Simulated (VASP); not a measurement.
Calculation: PBE GGA with D4 dispersion, VASP's PBE PAW potentials (set 64) (plane waves; VASP).

VASP ran on this input.

### INCAR
```
! general
SYSTEM   =  Mg2Ge
PREC     =  Accurate
ENCUT    =  520   ! plane-wave cut-off (eV)
LREAL    =  .FALSE.   ! projection in real space or not
LASPH    =  .TRUE.

! electronic loop
EDIFF    =  1E-6
NELM     =  100   ! most electronic steps
ALGO     =  Normal   ! blocked Davidson
LMAXMIX  =  4   ! l cut-off of mixed one-centre charges

! smearing
ISMEAR   =  0
SIGMA    =  0.05   ! width (eV)

! functional
GGA      =  PE   ! PBE
IVDW     =  13   ! D4

! ions
IBRION   =  2   ! conjugate gradients
NSW      =  60   ! most ionic steps
ISIF     =  3   ! ions, shape and volume
EDIFFG   =  -0.02   ! ionic stop

! output
LWAVE    =  .FALSE.
LCHARG   =  .FALSE.
```

File POSCAR:
```
Mg2Ge
1
    0.0000000000     3.1689886660     3.1689886660
    3.1689886660     0.0000000000     3.1689886660
    3.1689886660     3.1689886660     0.0000000000
Mg Ge
2 1
Direct
  0.2500000000   0.2500000000   0.2500000000
  0.7500000000   0.7500000000   0.7500000000
  1.0000000000   0.0000000000   1.0000000000
```

**KPOINTS**
```
kpoints
0
G
6 6 6
0 0 0
```

POTCAR, in this order: Mg Ge_d (PBE.64 set). Program: vasp_std.

### Question
What will the output report for the number of irreducible k-points (NKPTS), largest plane-wave count, number of space-group operations, FFT grid (NGX, NGY, NGZ)?

### Answer

The number of irreducible k-points (NKPTS) is 16 and the largest plane-wave count is 1736. The number of space-group operations is 48 and the FFT grid (NGX, NGY, NGZ) comes out as 36 × 36 × 36.

The compound is Mg2Ge in the antifluorite structure. This run relaxes it. Symmetry was kept, so distortions that lower it aren't found. The start is the result of an earlier pass.
